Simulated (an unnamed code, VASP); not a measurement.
**GeH (H-GeGe-H chair monolayer) in two plane-wave programs**

One calculation is typed for both programs; each brings its own data sets. How far apart do they land? Of the first pair: The structure shown is the start of the unnamed-code relaxation below; VASP solves that cell, so the two are compared at the walk's first step.

Program: the unnamed code. Level of theory: plane waves, with VASP 6.6.1 beside it; PBE with D3(BJ). Results are calculated unless marked as measured.

### Step 1. The starting structure

The cell holds 4 atoms: 2 H and 2 Ge. Its edges and angles: a = 3.960 Å, b = 3.960 Å, c = 38.620 Å, α = 90.0°, β = 90.0°, γ = 120.0°. Vacuum lies along c.

### Step 2. The unnamed code: relaxation, PBE with D3(BJ)

The unnamed code runs on its default PAW (the set named soft_2) files.

The two programs are compared at the cell with which this relaxation starts, whose forces are those of its first step.

The input, input.yaml:

```yaml
crystal:
  lattice:
    - [3.96, 0.0, 0.0]
    - [-1.98, 3.429460599, 0.0]
    - [0.0, 0.0, 38.6199999984]
  atoms:
    - { symbol: H, position: [0.6666666667, 0.3333333333, 0.4505437597] }
    - { symbol: Ge, position: [0.6666666667, 0.3333333333, 0.4896426722] }
    - { symbol: Ge, position: [0.3333333333, 0.6666666667, 0.5103573278] }
    - { symbol: H, position: [0.3333333333, 0.6666666667, 0.5494562403] }
  periodic: [true, true, false]
kpoints:
  mp_grid: { grid: [12, 12, 1] }
hamiltonian:
  xc: pbe
  dispersion: d3bj
scf:
  occupations: { method: fermi_dirac, width: 0.05 }
  convergence: { dr2_threshold: 1.0e-09 }
relax:
  f_tol: 0.004
  max_steps: 90
  cell: {}
output:
  write_potential: true
  write_density: true
  volumetric_format: npy
```

Run with:

```sh
$ dft run input.yaml --threads 4 --pin off --max-ram 8192MiB --backend cpu --events-out ev --progress --plain --runs-dir out
```

Numbers of over 12 decimals in the logs are rounded to 6 here.

Output:

```text
Warning: relax.cell: scf.convergence.dr2_threshold = 1e-9 eV is looser than the 2.09432417188e-10 eV advised for a relaxation that steers and ends on the stress (1e-10 eV for each atom of the cell: 4, times the square of relax.cell.stress_2d_tol = 0.05 N/m over 13.8 Å (the atoms' height at the walk's start and 5 Å past either face), 3.618e-2 GPa, over a crystal's default 0.05). What an SCF threshold leaves in a stress goes as its square root, and in the free energy as the threshold itself, and one threshold admits the most on a small cell: [figures from the program's tests cut] Set scf.convergence.dr2_threshold to 2.09432417188e-10 eV or tighter. [rest of the remark cut]
Engine: dft, x86_64-unknown-linux-gnu
Pseudopotentials: kind: paw
Pseudopotential: H, paw, valence charge 1, recommended cutoff 420 eV (normal), H.paw
Pseudopotential: Ge, paw, valence charge 14, recommended cutoff 420 eV (normal), Ge.paw
Functional definition: PBE
  parameter kappa = 0.804
  parameter beta = 0.066725
  exchange = pbe_x(kappa = kappa, mu = beta*pi^2/3)
  correlation = pbe_c(beta = beta)
Crystal: 4 atoms, lattice volume = 524.485 Å³
Basis set: ecut = 420 eV, 10365 PW (Γ), exchange–correlation on 54×54×540 points (8 copies of the dense FFT grid, shifted against one another)
Bands: 19, of which v1, the nominal top of the filled ones, is band 15 counted from 1 (14 counted from 0)
Symmetry: 12 space group operations
Space group: P-3m1 (ITA 164), of the structure as read, at distance tolerance 8.1e-5 Å
k-points: 19 of 144
Non-local potential: H, projectors of the file, l = 0: 2, l = 1: 1
Non-local potential: Ge, projectors of the file, l = 0: 2, l = 1: 2, l = 2: 3, l = 3: 1
PAW form: soft (Blöchl's): semilocal exchange-correlation on the pseudo side does not see the compensation charge
PAW one-centre angular grid: H, 110 points (default); XC on 64 Gauss nodes
PAW one-centre angular grid: Ge, 590 points (default); XC on 64 Gauss nodes
Initial density: superposition of atomic densities (neutral atoms: chi_scale 0, normalization atom), corrected by the library's trained network
Initial wavefunctions: pseudopotential atomic-orbital guess
Functional: x = pbe(κ = 0.804, μ = 0.219515), c = pbe(β = 0.066725)
SCF iter   1: F=—  HF=-8621.599802 eV  |F-HF|=—  |Δ(HF+E_count)|=         —  Δρ=5.60e-4  dr2=5.32e-3  ethr=1.77e-3  ⟨swp⟩=8.9  Hψ=2233  notcnv=0
preconditioner: auto → Resta (q_TF=auto, 1.694 Å⁻¹)  ε∞=1.3  [insulator: Δε(μ)=1.456 eV  Ē_g=9.332 eV  σ=0.050 eV  W_gap=1.00  n_scr=20 (ndim 8)  ℏωp=5.1 eV  f_vac=0.846  D(μ)=0.00/eV (n_scr^D=0)  ε∞_Penn≈1.3  vacuum switching on, ρ_ref=6.3e-3 e/Å³]
SCF iter   2: F=—  HF=-8621.597256 eV  |F-HF|=—  |Δ(HF+E_count)|=   2.55e-3  Δρ=3.40e-4  dr2=1.00e-3  ethr=1.77e-5  ⟨swp⟩=2.8  Hψ=916  notcnv=0
SCF iter   3: F=—  HF=-8621.597788 eV  |F-HF|=—  |Δ(HF+E_count)|=   5.32e-4  Δρ=1.05e-4  dr2=1.66e-4  ethr=3.35e-6  ⟨swp⟩=2.1  Hψ=697  notcnv=0
SCF iter   4: F=—  HF=-8621.598199 eV  |F-HF|=—  |Δ(HF+E_count)|=   4.11e-4  Δρ=4.03e-5  dr2=9.34e-6  ethr=5.52e-7  ⟨swp⟩=3.4  Hψ=755  notcnv=0
SCF iter   5: F=—  HF=-8621.598156 eV  |F-HF|=—  |Δ(HF+E_count)|=   4.34e-5  Δρ=7.14e-6  dr2=1.32e-7  ethr=3.11e-8  ⟨swp⟩=2.1  Hψ=691  notcnv=0
SCF iter   6: F=—  HF=-8621.598160 eV  |F-HF|=—  |Δ(HF+E_count)|=   4.41e-6  Δρ=1.66e-6  dr2=1.35e-8  ethr=4.39e-10  ⟨swp⟩=3.0  Hψ=762  notcnv=0
SCF iter   7: F=-8621.598160 eV  HF=-8621.598160 eV  |F-HF|=8.54e-9  |Δ(HF+E_count)|=   1.05e-7  Δρ=2.56e-7  dr2=2.89e-10  ethr=3.33e-12  ⟨swp⟩=9.7  Hψ=2894  notcnv=0
SCF 1 converged in 7 iterations: F = -8621.598160 eV  dr2 = 2.89e-10
  greatest PAW one-centre occupation: 0.998 electrons in one spin orbital (limit 2), on the Ge atom at site 2 (counted from 0), in its partial waves of l = 2
relax step   1: F+E_penalty+E_count = -8621.59816026 eV  Δ(F+E_penalty+E_count) = +0.000e0 eV  max|allowed force component| = 7.320e-1 eV/Å  Δτ_max = 0.0000 Å  P = +1.108 N/m  Ω = 524.485 Å³  fix = [c, alpha, beta]  reactions: c +0.000 N/m  (7 SCF iters, accepted)
[...]
relax step   5: F+E_penalty+E_count = -8621.64310238 eV  Δ(F+E_penalty+E_count) = -9.146e-6 eV  max|allowed force component| = 1.714e-3 eV/Å  Δτ_max = 0.0004 Å  P = +0.003 N/m  Ω = 546.519 Å³  energy of the carried Pulay correction = -1.415e-3 eV  fix = [c, alpha, beta]  reactions: c +0.000 N/m  (4 SCF iters, accepted)
[...]
relax step   6: F+E_penalty+E_count = -8621.64464274 eV  Δ(F+E_penalty+E_count) = -1.540e-3 eV  max|allowed force component| = 2.177e-3 eV/Å  Δτ_max = 0.0000 Å  P = +0.012 N/m  Ω = 546.519 Å³  fix = [c, alpha, beta]  reactions: c +0.000 N/m  stress off target by 1.23e-2 N/m on what of the cell is left free  SCF on the basis re-selected at this cell (its energy is not comparable with the rows above)  (6 SCF iters)
basis re-selected at this cell: Δ(F+E_penalty+E_count) = -1.540e-3 eV, ΔP = +0.010 N/m vs the last step (what re-selecting the basis moved, of the pressure what is left beyond the Pulay correction that the steps carried, after the strain that the cell walked since its last selection, with what the two solves' SCF thresholds leave and, on support functions, any second-order correction that the steps lacked; it is no measure of the basis error at this ecutwfc). The dense FFT grid was sized anew with the basis: this SCF ran on 30×30×270 points, the steps before it on 27×27×270, so part of this shift can come from that change (see relax.cell in the input reference). [rest of the remark cut]
WARN: The output density's exchange-correlation potential varies sharply where the density is thin. Do not read a vacuum level from v_tot or v_xc, or from such a field of the output density. On a cell that repeats whose density bears no net charge and no dipole along the vacuum's axis use v_es (v_loc + v_h of the components); under efield.dipole_correction with no amplitude use v_es + v_field, which holds any externa [...]
SCF converged after 6 iterations
Free energy (F): -8621.644643 eV
Harris-Foulkes:  -8621.644643 eV  (|F-HF|=2.38e-7)
Internal energy: -8621.644642 eV  (E = F + TS)
E sigma→0 (E₀):  -8621.644643 eV
Entropy (-TS):   -0.000000 eV (-0.000 meV/atom)
Fermi energy:    -4.317316 eV
--- Per-component energies (eV) ---
  E_band       = -673.084031
  E_kinetic    = 248.390252
  E_local      = -55639.810504  (includes V_loc(G=0)·N_el)
  E_nonlocal   = 841.717369
  E_hartree    = 27328.822908
  E_xc         = -167.915809
  E_vxc        = -150.790994  (∫ρ·V_xc dr)
  E_paw        = -4042.456186  (= ΣΔE_a)
  E_vpaw       = -630.235251  (= ΣTr[D̂ρ^β])
  E_aug_tail   = -0.002005  (compensation charges beyond the density's cutoff)
  E_ewald      = 22809.945743
  E_disp       = -0.336408  (pairwise vdW)
  E_smearing   = -0.000000  (= −TS)
  E_closure    = -0.000000  (closes the sum)
  Σ components = -8621.644643   (vs F -8621.644643, Δ=0.00e0)
--- Forces (eV/Å), atoms counted from 1 ---
  atom   1  H      0.00000000     0.00000000     0.00183521
  atom   2  Ge    -0.00000000     0.00000000    -0.00217673
  atom   3  Ge     0.00000000    -0.00000000     0.00217673
  atom   4  H      0.00000000    -0.00000000    -0.00183521
  max |Σ_I F_I| component: 1.85e-17 eV/Å
--- 2D stress c σ (N/m, compression-positive) ---
        0.012323      -0.000000      -0.000000
        0.000000       0.012323      -0.000000
       -0.000000      -0.000000       0.000000
  P = ½ c Tr σ = 0.0123 N/m
--- Band table (eV; the first three rows and the last of 19) ---
  k-point 0: bands = [... 11 lower, -11.1336, -7.3954, -4.8938, -4.8938, -3.7816, -1.1172, -0.7431, -0.7431]
  k-point 1: bands = [... 11 lower, -11.1376, -7.3995, -5.7719, -5.0516, -2.9792, -1.0487, -0.9470, -0.4717]
  k-point 2: bands = [... 11 lower, -11.1789, -7.4252, -6.9063, -5.4137, -2.4462, -0.8797, -0.7391, 0.0840]
  k-point 18: bands = [... 11 lower, -13.3192, -8.1511, -7.9586, -7.9586, -0.5701, -0.3394, -0.3394, 1.9588]
  the weakly bound empty levels are not read free of the cell's end (no_gap_told)
--- Relaxed structure (5 steps of the walk, 5 accepted, 1 SCFs on fresh bases) ---
  F+E_penalty+E_count = -8621.64464274 eV   max|allowed force component| = 2.177e-3 eV/Å   (the final SCF, on the basis selected at the relaxed cell)
  cell:  # Å, volume = 546.5194 Å³
    - [4.042326, 0.0, 0]
    - [-2.021163, 3.500757, 0]
    - [0, 0, 38.6199999984]
  atoms:
    - { symbol: H, position: [0.666667, 0.333333, 0.450249] }
    - { symbol: Ge, position: [0.666667, 0.333333, 0.490392] }
    - { symbol: Ge, position: [0.333333, 0.666667, 0.509608] }
    - { symbol: H, position: [0.333333, 0.666667, 0.549751] }
```

It took 54 s on 4 threads of AMD EPYC (Zen 3), shared host; peak memory 0.94 GiB.

The column dr2 measures how far the density is from self-consistency, as an energy; F and HF (Harris–Foulkes) agree once it is small.

### Step 3. VASP: single point, PBE with D3(BJ), start cell, pair 1

The same cell, functional, mesh and smearing now go to VASP, with its own data sets.

Lines of VASP's logs that name or quote its potential files are left out.

The input, INCAR:

```
SYSTEM = GeH
PREC = Accurate
ENCUT = 410
EDIFF = 1E-06
NELM = 120
ISMEAR = -1
SIGMA = 0.05
LREAL = .FALSE.
ALGO = Normal
GGA = PE
IVDW = 12
NBANDS = 21
LORBIT = 11
LWAVE = .FALSE.
LCHARG = .FALSE.
ISIF = 2
LDIPOL = .TRUE.
IDIPOL = 3
DIPOL = 0.5 0.5 0.5
LVHAR = .TRUE.
LASPH = .TRUE.
GGA_COMPAT = .FALSE.
EFERMI = MIDGAP
NELMDL = -8
```

The input, POSCAR:

```
GeH
1.0
    3.9600000000      0.0000000000      0.0000000000
   -1.9800000000      3.4294610000      0.0000000000
    0.0000000000      0.0000000000     38.6200000000
H Ge
2 2
Direct
    0.6666667153      0.3333334305      0.4505437597
    0.3333332847      0.6666665695      0.5494562403
    0.6666667153      0.3333334305      0.4896426722
    0.3333332847      0.6666665695      0.5103573278
```

The input, KPOINTS:

```
Automatic mesh
0
Gamma
12 12 1
0 0 0
```

Potentials, in the order of the species: H and Ge_d (PBE family, release 64).

Run with:

```sh
$ mpirun -np 1 vasp_std
```

Output:

```text
[banner, memory and clock lines left out]
running    1 mpi-ranks, on    1 nodes
 distrk:  each k-point on    1 cores,    1 groups
 distr:  one band on    1 cores,    1 groups

 POSCAR found type information on POSCAR H Ge
 POSCAR found :  2 types and       4 ions
 LDA part: xc-table for (Slater+PW92), standard interpolation
 POSCAR, INCAR and KPOINTS ok, starting setup
 FFT: planning ... GRIDC
 FFT: planning ... GRID_SOFT
 FFT: planning ... GRID
 WAVECAR not read
 entering main loop
       N       E                     dE             d eps       ncg     rms          rms(c)
DAV:   1     0.155600727625E+03    0.15560E+03   -0.13122E+04   974   0.109E+03
DAV:   2    -0.319172661220E-01   -0.15563E+03   -0.14997E+03  1213   0.236E+02
DAV:   3    -0.153159688607E+02   -0.15284E+02   -0.15241E+02  1017   0.978E+01
DAV:   4    -0.159676886637E+02   -0.65172E+00   -0.65135E+00  1066   0.248E+01
DAV:   5    -0.159919342131E+02   -0.24246E-01   -0.24245E-01  1135   0.424E+00
DAV:   6    -0.159926339736E+02   -0.69976E-03   -0.69976E-03  1180   0.676E-01
DAV:   7    -0.159926494880E+02   -0.15514E-04   -0.15515E-04  1188   0.956E-02
DAV:   8    -0.159926501248E+02   -0.63687E-06   -0.63699E-06  1062   0.187E-02    0.546E+00
DAV:   9    -0.155651475783E+02    0.42750E+00   -0.17596E-01  1079   0.348E+00    0.308E+00
DAV:  10    -0.153558631108E+02    0.20928E+00   -0.46005E-01  1000   0.435E+00    0.436E-01
DAV:  11    -0.153484916136E+02    0.73715E-02   -0.54315E-02  1058   0.243E+00    0.215E-01
DAV:  12    -0.153463755810E+02    0.21160E-02   -0.66546E-03  1073   0.524E-01    0.125E-01
DAV:  13    -0.153444817497E+02    0.18938E-02   -0.11351E-03  1106   0.232E-01    0.519E-02
DAV:  14    -0.153439890130E+02    0.49274E-03   -0.80811E-04  1127   0.152E-01    0.379E-02
[...]
DAV:  19    -0.153450357830E+02   -0.12257E-03   -0.10355E-05   844   0.191E-02    0.240E-03
DAV:  20    -0.153451533375E+02   -0.11755E-03   -0.73189E-06   771   0.131E-02    0.223E-03
DAV:  21    -0.153452071393E+02   -0.53802E-04   -0.32196E-06   830   0.695E-03    0.191E-03
DAV:  22    -0.153452171737E+02   -0.10034E-04   -0.33832E-07   907   0.571E-03    0.458E-04
DAV:  23    -0.153452291397E+02   -0.11966E-04   -0.36690E-07   754   0.259E-03    0.550E-04
DAV:  24    -0.153452318051E+02   -0.26654E-05   -0.65189E-08   905   0.175E-03    0.305E-04
DAV:  25    -0.153452337553E+02   -0.19502E-05   -0.20406E-08   741   0.101E-03    0.594E-05
DAV:  26    -0.153452342737E+02   -0.51844E-06   -0.42517E-09   743   0.559E-04
   1 F= -.15696887E+02 E0= -.15696887E+02  d E =-.167598E-07
```

Hardware: 1 MPI rank of Intel Xeon Platinum 8488C (Sapphire Rapids), shared host.

(Continued in part 2 of 2.)

[Lines on the potential files, build, host, timing and source positions are cut from VASP's logs without a mark.]

[Logs are printed without paths, hosts, clocks, repeated set-up lines and the standing remarks that a program may print on its own settings, such as how far it seeks lower states.]

[Hosts, paths, dates, database ids (printed as entryN), source tags and the programs' standing remarks are cut or masked in the printed files.]

[VASP runs that did not converge can be left out without a line of their own.]
